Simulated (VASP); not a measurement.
Consider the following.

```xyz
2
Lattice="0.0000 3.0249 3.0249 3.0249 0.0000 3.0249 3.0249 3.0249 0.0000" Properties=species:S:1:pos:R:3 pbc="T T T"
Sr     0.0000     0.0000     0.0000
Te     3.0249     3.0249     3.0249
```

Computed with PBE GGA, VASP's PBE PAW potentials (set 64) (plane waves; VASP 6.6.1). Settings: 500 eV cut-off, 8×8×8 Γ-centred mesh, Gaussian smearing of 0.050 eV, potentials Sr_sv Te.

Energy and stress use the plane-wave basis of the starting cell.

### Question
The ions, cell shape and volume at an external pressure of 30.0 GPa are relaxed. Predict the relaxed structure.

### Answer

```xyz
2
Lattice="0.0000 2.9410 2.9410 2.9410 0.0000 2.9410 2.9410 2.9410 0.0000" Properties=species:S:1:pos:R:3 pbc="T T T"
Sr     2.9410     2.9410     5.8821
Te     2.9410     2.9410     2.9410
```
Space group Fm-3m (225), at a tolerance of 0.03 Å.

### Question
How do energy and volume change from the first to the last step?

### Answer
The energy (σ→0) changes by +343.9 meV/atom and the volume by -8.1 %, in 4 ionic steps.

The compound is SrTe in the rock salt structure. This run relaxes it under an external pressure of 30 GPa, where the stable phase is the CsCl structure, so the rock salt cell is a hypothetical one here. Symmetry was kept, so distortions that lower it aren't found.
